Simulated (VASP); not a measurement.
Given:

```yaml
crystal:
  lattice:
    - [3.74977, 0.00000, 0.00000]
    - [0.00000, 3.74977, 0.00000]
    - [0.00000, 0.00000, 3.74977]
  atoms:
    - { symbol: Cu, position: [0.00000, 0.50000, 0.50000] }
    - { symbol: Cu, position: [0.50000, 0.00000, 0.50000] }
    - { symbol: Cu, position: [0.50000, 0.50000, 0.00000] }
    - { symbol: Au, position: [0.00000, 0.00000, 0.00000] }
```

Calculation: optB86b-vdW, VASP's PBE PAW potentials (set 64) (plane waves; VASP). Settings: 520 eV cut-off, 8×8×8 Γ-centred mesh, first-order Methfessel-Paxton smearing of 0.10 eV, potentials Cu Au.

Problem. The job: Cu3Au (L1_2), 4 atoms, optB86b-vdW, static run, 520 eV, 8×8×8 Γ-centred mesh. Roughly how much core time does it take on a busy server core?

Solution. About 50 core-seconds (one run on a shared machine, a rough figure). It had 35 irreducible k-points, 26 bands, up to 1452 plane waves and 15 electronic steps.

The compound is Cu3Au in the L1_2 structure. The cell was not relaxed at this level.
